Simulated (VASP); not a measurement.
# ZrPbO3 (Pm-3m) in VASP: single point with PBEsol

Aim: the single point of ZrPbO3 with PBEsol.

Program: VASP 6.6.1. These are calculated values, not measurements. Logs are shortened: lines on timing, memory, paths and dates and some standing lists are left out, and cuts for length are marked.

**1. The cell of the first run**

Symmetry: Pm-3m, No. 221, cubic system. The conventional cell has a = 4.128 Å, b = 4.128 Å, c = 4.128 Å, α = 90.00°, β = 90.00°, γ = 90.00°. Within 3.8 Å of Pb (site symmetry m-3m) lie 12 O at 2.92 Å and 8 Zr at 3.57 Å. Within 2.7 Å of Zr (site symmetry m-3m) lie 6 O at 2.06 Å. Within 2.7 Å of O (site symmetry 4/mmm) lie 2 Zr at 2.06 Å.

**2. Single point, PBEsol**

Input file INCAR:

```
PREC = Accurate
ENCUT = 600
EDIFF = 1E-6
ISMEAR = 0
SIGMA = 0.02
LREAL = False
LASPH = True
NELM = 120
ALGO = Normal
ISIF = 2
LWAVE = False
LCHARG = False
GGA = PS
NBANDS = 30
GGA_COMPAT = False
```

Input file KPOINTS:

```
regular mesh
0
Gamma
  8 8 8
```

Input file POSCAR:

```
ZrPbO3
1.0
    4.1280341672      0.0000000000      0.0000000000
    0.0000000000      4.1280341672      0.0000000000
    0.0000000000      0.0000000000      4.1280341672
Pb Zr O
1 1 3
Direct
    0.0000000000      0.0000000000      0.0000000000
    0.5000000000      0.5000000000      0.5000000000
    0.5000000000      0.5000000000      0.0000000000
    0.0000000000      0.5000000000      0.5000000000
    0.5000000000      0.0000000000      0.5000000000
```

Potentials or basis: VASP PAW PBE potentials, release 64 (Pb_d, Zr_sv, O).

The run is started by

```sh
$ cat potpaw_PBE.64/Pb_d/POTCAR potpaw_PBE.64/Zr_sv/POTCAR potpaw_PBE.64/O/POTCAR > POTCAR
$ mpirun -np 1 vasp_std > vasp.out
```

OUTCAR:

```text
PREC = Accurate
   ENCUT = 600
   EDIFF = 1E-6
   ISMEAR = 0
   LREAL = False
   LASPH = True
   NELM = 120
   ISIF = 2
   GGA = PS

 ion  position               nearest neighbor table
   1  0.000  0.000  0.000-   3 2.92   4 2.92   5 2.92   4 2.92   5 2.92   3 2.92   4 2.92   4 2.92
                             3 2.92   5 2.92   5 2.92   3 2.92   2 3.57   2 3.57   2 3.57   2 3.57
   2  0.500  0.500  0.500-   3 2.06   4 2.06   5 2.06   3 2.06   5 2.06   4 2.06   1 3.57   1 3.57
                             1 3.57   1 3.57   1 3.57   1 3.57   1 3.57   1 3.57
   3  0.500  0.500  0.000-   2 2.06   2 2.06   1 2.92   1 2.92   1 2.92   1 2.92
   4  0.000  0.500  0.500-   2 2.06   2 2.06   1 2.92   1 2.92   1 2.92   1 2.92
   5  0.500  0.000  0.500-   2 2.06   2 2.06   1 2.92   1 2.92   1 2.92   1 2.92

  LATTYP: Found a simple cubic cell.
 ALAT       =     4.1280341672

  Lattice vectors:

 A1 = (   4.1280341672,   0.0000000000,   0.0000000000)
 A2 = (   0.0000000000,   4.1280341672,   0.0000000000)
 A3 = (   0.0000000000,   0.0000000000,   4.1280341672)

Analysis of symmetry for initial positions (statically):
=====================================================================
 Subroutine PRICEL returns:
 Original cell was already a primitive cell.

 Routine SETGRP: Setting up the symmetry group for a
 simple cubic supercell.

 Subroutine GETGRP returns: Found 48 space group operations
 (whereof 48 operations were pure point group operations)
 out of a pool of 48 trial point group operations.

The static configuration has the point symmetry O_h .

Analysis of symmetry for dynamics (positions and initial velocities):
=====================================================================
 Subroutine PRICEL returns:
 Original cell was already a primitive cell.

 Routine SETGRP: Setting up the symmetry group for a
 simple cubic supercell.

 Subroutine GETGRP returns: Found 48 space group operations
 (whereof 48 operations were pure point group operations)
 out of a pool of 48 trial point group operations.

The dynamic configuration has the point symmetry O_h .

 Subroutine INISYM returns: Found 48 space group operations
 (whereof 48 operations are pure point group operations),
 and found     1 'primitive' translations

----------------------------------------------------------------------------------------

                                     Primitive cell

  volume of cell :      70.3445

  direct lattice vectors                    reciprocal lattice vectors
     4.128034167  0.000000000  0.000000000     0.242246057  0.000000000  0.000000000
     0.000000000  4.128034167  0.000000000     0.000000000  0.242246057  0.000000000
     0.000000000  0.000000000  4.128034167     0.000000000  0.000000000  0.242246057

  length of vectors
     4.128034167  4.128034167  4.128034167     0.242246057  0.242246057  0.242246057

  position of ions in fractional coordinates (direct lattice)
     0.000000000  0.000000000  0.000000000
     0.500000000  0.500000000  0.500000000
     0.500000000  0.500000000  0.000000000
     0.000000000  0.500000000  0.500000000
     0.500000000  0.000000000  0.500000000

  ion indices of the primitive-cell ions
   primitive index   ion index
                 1           1
                 2           2
                 3           3
                 4           4
                 5           5

----------------------------------------------------------------------------------------

 KPOINTS: regular mesh

Automatic generation of k-mesh.
 Grid dimensions read from file:
 generate k-points for:    8    8    8

 Generating k-lattice:

  Cartesian coordinates                     Fractional coordinates (reciprocal lattice)
     0.030280757  0.000000000  0.000000000     0.125000000  0.000000000  0.000000000
     0.000000000  0.030280757  0.000000000     0.000000000  0.125000000  0.000000000
     0.000000000  0.000000000  0.030280757     0.000000000  0.000000000  0.125000000

  Length of vectors
     0.030280757  0.030280757  0.030280757

  Shift w.r.t. Gamma in fractional coordinates (k-lattice)
     0.000000000  0.000000000  0.000000000

 Subroutine IBZKPT returns following result:
 ===========================================

 Found     35 irreducible k-points:

 Following reciprocal coordinates:
            Coordinates               Weight
  0.000000  0.000000  0.000000      1.000000
  0.125000  0.000000  0.000000      6.000000
  0.250000  0.000000  0.000000      6.000000
  0.375000  0.000000  0.000000      6.000000
  0.500000  0.000000  0.000000      3.000000
  0.125000  0.125000  0.000000     12.000000
[... 16 lines left out ...]
  0.375000  0.375000  0.125000     24.000000
  0.500000  0.375000  0.125000     24.000000
 [... further k-points ...]
   k-points           NKPTS =     35   k-points in BZ     NKDIM =     35   number of bands    NBANDS=     30
   number of dos      NEDOS =    301   number of ions     NIONS =      5
   total plane-waves  NPLWV =  46656
   dimension x,y,z NGX =    36 NGY =   36 NGZ =   36
   dimension x,y,z NGXF=    72 NGYF=   72 NGZF=   72
   ions per type =               1   1   3
   NGX,Y,Z   is equivalent  to a cutoff of  14.50, 14.50, 14.50 a.u.
   NGXF,Y,Z  is equivalent  to a cutoff of  29.00, 29.00, 29.00 a.u.
 SYSTEM =  unknown system
   PREC   = accura    normal or accurate (medium, high low for compatibility)
   ISTART =      0    job   : 0-new  1-cont  2-samecut
   ICHARG =      2    charge: 1-file 2-atom 10-const
   ISPIN  =      1    spin polarized calculation?
   LNONCOLLINEAR =      F non collinear calculations
   LSORBIT =      F    spin-orbit coupling
   LASPH  =      T    aspherical Exc in radial PAW
   ENCUT  =  600.0 eV  44.10 Ry    6.64 a.u.   8.24  8.24  8.24*2*pi/ulx,y,z
   NELM   =    120;   NELMIN=  2; NELMDL= -5     # of ELM steps
   EDIFF  = 0.1E-05   stopping-criterion for ELM
   LREAL  =      F    real-space projection
   EDIFFG = 0.1E-04   stopping-criterion for IOM
   NSW    =      0    number of steps for IOM
   IBRION =     -1    ionic relax: 0-MD 1-quasi-New 2-CG
   NFREE  =      0    steps in history (QN), initial steepest desc. (CG)
   ISIF   =      2    stress and relaxation
   ISYM   =      2    0-nonsym 1-usesym 2-fastsym
   POTIM  = 0.5000    time-step for ionic-motion
   TEBEG  =    0.0;   TEEND  =   0.0 temperature during run
   PSTRESS=    0.0 pullay stress
   NELECT =      44.0000    total number of electrons
   NUPDOWN=      -1.0000    fix difference up-down
   EMIN   =  10.00;   EMAX   =-10.00  energy-range for DOS
   EFERMI =   0.00;   METHOD = LEGACY
   ISMEAR =     0;   SIGMA  =   0.02  broadening in eV -4-tet -1-fermi 0-gaus
   EFERMI_NEDOS =   21; number of points for ismear=-14 and -15
   IALGO  =     38    algorithm
   IMIX   =      4    mixing-type and parameters
     AMIX     =   0.40;   BMIX     =  1.00
     AMIX_MAG =   1.60;   BMIX_MAG =  1.00
  volume/ion in A,a.u.               =      14.07        94.94
  Fermi-wavevector in a.u.,A,eV,Ry     =   1.400068  2.645745 26.670007  1.960190
  Thomas-Fermi vector in A             =   2.523065
   LORBIT       =      0    0 simple, 1 ext, 2 COOP (PROOUT), +10 PAW based schemes
   GGA     = PS    functional components
   LHFCALC =     F    Hartree Fock is set to
   AEXX    =    0.0000 exact exchange contribution
   IVDW    =     0    specifies the selected vdW correction
   LEPSILON=     F    determine dielectric tensor
   LRPA    =     F    only Hartree local field effects (RPA)
 non-spin polarized calculation
 Gauss-broadening in eV      SIGMA  =   0.02
  energy-cutoff  :      600.00
  volume of cell :       70.34
 maximum number of plane-waves:      2365
 NGX is ok and might be reduce to    36
   NGX = 17   NGY = 17   NGZ = 17

 number of electron      43.9999990 magnetization

 Free energy of the ion-electron system (eV)
  ---------------------------------------------------
  ext. energy  EPLUGINS =         0.00000000
  ---------------------------------------------------
  free energy    TOTEN  =       -41.09666940 eV

  energy without entropy =      -41.09666940  energy(sigma->0) =      -41.09666940

 E-fermi :   5.6353     XC(G=0): -11.3299

 val. band max:        5.4953659073   @ k =   0.5000   0.5000   0.0000
 cond. band min:       7.8542388373   @ k =   0.5000   0.0000   0.0000
 fundamental gap:      2.3588729301
 Fermi energy:         5.6353285375

 k-point     1 :       0.0000    0.0000    0.0000
  band No.  band energies     occupation
      1     -41.1891      2.00000
      2     -19.4472      2.00000
      3     -19.4472      2.00000
      4     -19.4472      2.00000
      5     -11.2724      2.00000
      6     -10.8467      2.00000
[... 22 lines left out ...]
     29      13.2562      0.00000
     30      13.2562      0.00000

 k-point     2 :       0.1250    0.0000    0.0000
  band No.  band energies     occupation
      1     -41.1885      2.00000
      2     -19.4962      2.00000
      3     -19.4461      2.00000
      4     -19.4461      2.00000
      5     -11.1998      2.00000
      6     -10.8236      2.00000
[... 22 lines left out ...]
     29      13.2859      0.00000
     30      13.8358      0.00000

 k-point     3 :       0.2500    0.0000    0.0000
  band No.  band energies     occupation
      1     -41.1869      2.00000
      2     -19.6099      2.00000
      3     -19.4434      2.00000
      4     -19.4434      2.00000
      5     -11.0830      2.00000
      6     -10.7614      2.00000
[... 22 lines left out ...]
     29      13.3414      0.00000
     30      14.9181      0.00000

 k-point     4 :       0.3750    0.0000    0.0000
  band No.  band energies     occupation
      1     -41.1854      2.00000
      2     -19.7180      2.00000
      3     -19.4408      2.00000
      4     -19.4408      2.00000
      5     -11.0036      2.00000
      6     -10.6848      2.00000
[... 616 lines left out ...]
     29      14.7418      0.00000
     30      16.9702      0.00000

 k-point    23 :       0.3750    0.3750    0.1250
  band No.  band energies     occupation
      1     -41.1810      2.00000
      2     -19.7075      2.00000
      3     -19.7059      2.00000
      4     -19.4818      2.00000
      5     -10.8616      2.00000
      6     -10.2039      2.00000
[... 22 lines left out ...]
     29      14.8934      0.00000
     30      17.5627      0.00000

 k-point    24 :       0.5000    0.3750    0.1250
  band No.  band energies     occupation
      1     -41.1804      2.00000
      2     -19.7495      2.00000
      3     -19.7051      2.00000
      4     -19.4805      2.00000
      5     -10.8813      2.00000
      6     -10.1982      2.00000
[... 22 lines left out ...]
     29      14.8754      0.00000
     30      17.5855      0.00000

 [... further k-points ...]
[... 5 lines left out ...]
  --------------------------------------------------------------------------------------
  -------------------------------------------------------------------------------------
  Total        0.7787691      0.7787691      0.7787691      0.0000000     -0.0000000     -0.0000000
  in kB       17.7373795     17.7373795     17.7373795      0.0000000     -0.0000000     -0.0000000
  external PRESSURE =      17.7373795 kB  Pullay stress =       0.0000000 kB

 VOLUME and BASIS-vectors are now :
 -----------------------------------------------------------------------------
  energy-cutoff  :      600.00
  volume of cell :       70.34
      direct lattice vectors                 reciprocal lattice vectors
     4.128034167  0.000000000  0.000000000     0.242246057  0.000000000  0.000000000
     0.000000000  4.128034167  0.000000000     0.000000000  0.242246057  0.000000000
     0.000000000  0.000000000  4.128034167     0.000000000  0.000000000  0.242246057

 POSITION                                       TOTAL-FORCE (eV/Angst)
 -----------------------------------------------------------------------------------
      0.00000      0.00000      0.00000         0.000000      0.000000      0.000000
      2.06402      2.06402      2.06402         0.000000      0.000000      0.000000
      2.06402      2.06402      0.00000         0.000000      0.000000      0.000000
      0.00000      2.06402      2.06402         0.000000      0.000000      0.000000
      2.06402      0.00000      2.06402         0.000000      0.000000      0.000000
 -----------------------------------------------------------------------------------
    total drift:                                0.000000      0.000000      0.000000

  FREE ENERGIE OF THE ION-ELECTRON SYSTEM (eV)
  ---------------------------------------------------
  free  energy   TOTEN  =       -41.0966694042 eV

  energy  without entropy=      -41.0966694042  energy(sigma->0) =      -41.09666940
```

Wall time 2.4 min (1 thread of AMD EPYC 7R13, shared host); peak memory 0.26 GiB.

Results:

| Quantity | Value |
| --- | --- |
| Free energy | -41.0967 eV |
| Pressure | 1.8 GPa |
| Band gap on the k mesh | 2.36 eV |

Levels at points of the mesh, in eV from the valence-band top:
```tsv
k point	band 20	band 21	band 22	band 23	band 24	band 25
(0.00, 0.00, 0.00)	-0.37	-0.37	-0.37	3.71	3.71	3.71
(0.50, 0.00, 0.00)	-0.42	-0.42	0.00	2.36	3.76	5.15
(0.50, 0.50, 0.00)	-1.58	-0.73	0.00	4.34	4.49	4.49
(0.50, 0.50, 0.50)	-0.03	-0.03	-0.03	5.74	5.74	5.74
```

Caveat: the PAW data sets were made with another functional, which shifts forces and pressure a little; spin-orbit coupling is left out, which moves the levels of the heavy elements. A k mesh can miss the band edges.
